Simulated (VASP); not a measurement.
**VASP 6.6.1 run: MgO**

INCAR

```
LREAL = .FALSE.
LASPH = .TRUE.
SIGMA = 0.02
EDIFFG = -5E-3
LWAVE = .FALSE.
EDIFF = 1E-7
NELECT = 2
LCHARG = .FALSE.
GGA = CA
ISIF = 3
IBRION = 2
ISMEAR = -1
PREC = Accurate
NSW = 30
ENCUT = 600
NBANDS = 11
NELM = 79
```

KPOINTS

```
KPOINTS created by Atomic Simulation Environment
0
Gamma
8 8 8
0 0 0
```

POSCAR

```
Mg O
 1.0000000000000000
     0.0000000000000000    2.3060412378642976    2.3060412378642976
     2.3060412378642976    0.0000000000000000    2.3060412378642976
     2.3060412378642976    2.3060412378642976    0.0000000000000000
 Mg  O
   1   1
Cartesian
  0.0000000000000000  0.0000000000000000 -0.0000000000000000
  1.1530206189321488  1.1530206189321488  1.1530206189321488
```

The recommended LDA PAW datasets give the neutral cell 8 valence electrons.

Command

```
mpirun -np 1 vasp_std
```

OSZICAR

```
N       E                     dE             d eps       ncg     rms          rms(c)
DAV:   1     0.164863627098E+02    0.16486E+02   -0.10981E+03   678   0.142E+02
DAV:   2     0.784003809710E+01   -0.86463E+01   -0.85628E+01   719   0.411E+01
DAV:   3     0.747234513960E+01   -0.36769E+00   -0.36750E+00   786   0.818E+00
DAV:   4     0.747055828972E+01   -0.17868E-02   -0.17868E-02   695   0.663E-01
DAV:   5     0.747054986471E+01   -0.84250E-05   -0.84250E-05   780   0.445E-02    0.272E+01
DAV:   6     0.322284094337E+02    0.24758E+02   -0.17089E+01   752   0.126E+01    0.132E+01
DAV:   7     0.476310236011E+02    0.15403E+02   -0.12262E+01   704   0.131E+01    0.292E+00
DAV:   8     0.476840120276E+02    0.52988E-01   -0.48207E-01   745   0.288E+00    0.149E+00
DAV:   9     0.477586038882E+02    0.74592E-01   -0.39017E-02   701   0.782E-01    0.172E-01
DAV:  10     0.477579209655E+02   -0.68292E-03   -0.29074E-03   734   0.249E-01    0.894E-02
DAV:  11     0.477575888551E+02   -0.33211E-03   -0.90480E-05   728   0.385E-02    0.308E-02
DAV:  12     0.477575484658E+02   -0.40389E-04   -0.26196E-05   737   0.211E-02    0.198E-03
DAV:  13     0.477575477806E+02   -0.68510E-06   -0.54380E-07   888   0.410E-03    0.150E-03
DAV:  14     0.477575477286E+02   -0.52049E-07   -0.47744E-08   766   0.943E-04
   1 F= 0.47757548E+02 E0= 0.47757548E+02  d E =0.477575E+02
```

Standard output (part)

```
POSCAR found type information on POSCAR MgO
 POSCAR found :  2 types and       2 ions
 LDA part: xc-table for (Slater(with rela. corr.)+CA(PZ))
 , standard interpolation
 POSCAR, INCAR and KPOINTS ok, starting setup
 WAVECAR not read
 entering main loop
 the old and the new charge density differ
    0.272E+01
 curvature:   0.00 expect dE= 0.000E+00 dE for cont linesearch  0.000E+00
 search vector abs. value=  0.167E+03
 bond charge predicted
|     EEEEEEE  RRRRRR   RRRRRR   OOOOOOO  RRRRRR      ###     ###     ###     |
|     E        R     R  R     R  O     O  R     R     ###     ###     ###     |
|     E        R     R  R     R  O     O  R     R     ###     ###     ###     |
|     EEEEE    RRRRRR   RRRRRR   O     O  RRRRRR       #       #       #      |
|     E        R    R   R    R   O     O  R    R      ###     ###     ###     |
|     EEEEEEE  R     R  R     R  OOOOOOO  R     R     ###     ###     ###     |
|     Orbital orthonormalization failed in the inversion of matrix            |
|     LAPACK: Routine ZPOTRF failed! kpoint: 1 spin: 1                        |
|     Possible solutions for this issue are:                                  |
|     - Please check whether the atoms are too close to each other.           |
|     - Decreasing POTIM might help during relaxations or MDs.                |
|     - Deleting CHGCAR or WAVECAR if incompatible with the structure.        |
|     - Try calculating without symmetrizing (ISYM = 0 or ISYM = -1).         |
...
```

VASP stopped with an error.

The fault: wrong number of electrons.

The run took about 4.8 s on one core of a shared host (Intel Xeon 6975P-C) and held 0.14 GiB at most.
